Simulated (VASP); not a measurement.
A VASP calculation is set up with these files.

POSCAR:
```
Hf
1
    1.5950000000     2.7626210000     0.0000000000
    1.5950000000    -2.7626210000     0.0000000000
    0.0000000000     0.0000000000     5.0500000000
Hf
2
Direct
  0.6666670000   0.3333330000   0.2500000000
  0.3333330000   0.6666670000   0.7500000000
```

INCAR:
```
SYSTEM = Hf
PREC = Accurate
ENCUT = 400
EDIFF = 1E-6
NELM = 100
ALGO = Normal
LREAL = .FALSE.
LASPH = .TRUE.
ISMEAR = 1
SIGMA = 0.1
GGA = PE
LMAXMIX = 6
LWAVE = .FALSE.
LCHARG = .FALSE.
ISIF = 2
```

### KPOINTS
```
Automatic mesh
0
Gamma
10 10 6
0 0 0
```

POTCAR, in this order: Hf_pv (PBE.64 set). Program: vasp_std.

Output

**standard output**
```
 -----------------------------------------------------------------------------
|                                                                             |
|     EEEEEEE  RRRRRR   RRRRRR   OOOOOOO  RRRRRR      ###     ###     ###     |
|     E        R     R  R     R  O     O  R     R     ###     ###     ###     |
|     E        R     R  R     R  O     O  R     R     ###     ###     ###     |
|     EEEEE    RRRRRR   RRRRRR   O     O  RRRRRR       #       #       #      |
|     E        R   R    R   R    O     O  R   R                               |
|     E        R    R   R    R   O     O  R    R      ###     ###     ###     |
|     EEEEEEE  R     R  R     R  OOOOOOO  R     R     ###     ###     ###     |
|                                                                             |
|     ERROR: the triple product of the basis vectors is negative exchange     |
|     two basis vectors                                                       |
|                                                                             |
|       ---->  I REFUSE TO CONTINUE WITH THIS SICK JOB ... BYE!!! <----       |
|                                                                             |
 -----------------------------------------------------------------------------
```

### Question
From input and log, find the fault in this run and mend it.

### Answer
The cause: the lattice vectors form a left-handed set. VASP stops with an error: ERROR: the triple product of the basis vectors is negative exchange two basis vectors ----> I REFUSE TO CONTINUE WITH THIS SICK JOB ... BYE!!! <---- To mend it, correct POSCAR.
File POSCAR:
```
Hf
1
    1.5950000000    -2.7626210000     0.0000000000
    1.5950000000     2.7626210000     0.0000000000
    0.0000000000     0.0000000000     5.0500000000
Hf
2
Direct
  0.3333330000   0.6666670000   0.2500000000
  0.6666670000   0.3333330000   0.7500000000
```
The mended run (PBE GGA, plane waves, VASP's PBE PAW potentials (set 64)) converges, and its OSZICAR ends with
```
   1 F= -.19843124E+02 E0= -.19842705E+02  d E =-.125759E-02
```

The compound is Hf in the hcp structure. The cell was not relaxed at this level.
